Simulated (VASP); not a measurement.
Energy against volume of Mg$_{2}$Si (antifluorite). Computed with revPBE GGA, VASP's PBE PAW potentials (set 64) (plane waves; VASP). Settings: 520 eV cut-off, 6×6×6 Γ-centred mesh, Gaussian smearing of 0.050 eV, potentials Mg Si.

| V (Å³/atom) | E (eV/atom) |
|---|---|
| 21.234 | -2.79231 |
| 21.891 | -2.79526 |
| 22.548 | -2.79174 |
| 23.205 | -2.78268 |

Q: Fit these four points and predict the energy of the run at 20.578 Å³/atom.

A: A cubic in V^(−2/3), the third-order Birch-Murnaghan form, passes through the four points with V0 = 21.85 Å³/atom and B0 = 53 GPa, and gives -2.7818 eV/atom there. The run gave -2.7818 eV/atom, -0.0 meV/atom from the fit; all five points give B0 = 53 GPa.

The compound is Mg2Si in the antifluorite structure. It was relaxed first.
